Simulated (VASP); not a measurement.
A 63-atom supercell of GaAs (zinc blende) holds Ga vacancy in charge state -1. It is run twice, once without spin polarization (0 μB, closed shell; no open-shell singlet was tried) and once with the total moment held at 2 μB. The energies are single points at geometries relaxed with PBE. Calculation: HSE06 screened hybrid, VASP's PBE PAW potentials (set 64) (plane waves; VASP). Settings: PREC = Normal, LREAL = Auto, ISYM = 0, NELECT = 254.0, EDIFF = 1E-5, 400 eV cut-off, 1×1×1 Γ-centred mesh, Gaussian smearing of 0.050 eV, potentials Ga As.

The cell is charged, with a uniform compensating background. The supercell is sampled at Γ alone, which is coarse: total energies, pressure and levels can be off, energies of defects by several tenths of an eV.

Q: Which spin state lies lower, and by how much?

A: The state with 2 μB lies lower, by 0.20 eV.

The cell is a supercell with a defect, built from GaAs (zinc blende). The cell's shape comes from a PBE relaxation.
